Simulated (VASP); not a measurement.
Data:

```
CsGeI3
1.0
    4.26033     2.45970     3.69713
   -4.26033     2.45970     3.69713
    0.00000    -4.91940     3.69713
I Cs Ge
3 1 1
Direct
  0.50474   0.99647   0.50474
  0.50474   0.50474   0.99647
  0.99647   0.50474   0.50474
  0.01049   0.01049   0.01049
  0.54559   0.54559   0.54559
```

Method: PBE GGA, VASP's PBE PAW potentials (set 64) (plane waves; VASP 6.6.1). Numerical set-up: 400 eV cut-off, 4×4×4 Γ-centred mesh, Gaussian smearing of 0.050 eV, potentials I Cs_sv Ge_d.

Q: What does the run give for the energy per atom (σ→0)?

A: 
```json
{
  "energy per atom (σ→0)": "-2.830 eV/atom"
}
```

Total energies compare only between runs with the same potentials, cut-off and functional.

The structure comes from a measured CsGeI3 entry (R3m) of the Crystallography Open Database, whose conditions weren't checked. It was relaxed first, which changed the volume by +9 %.
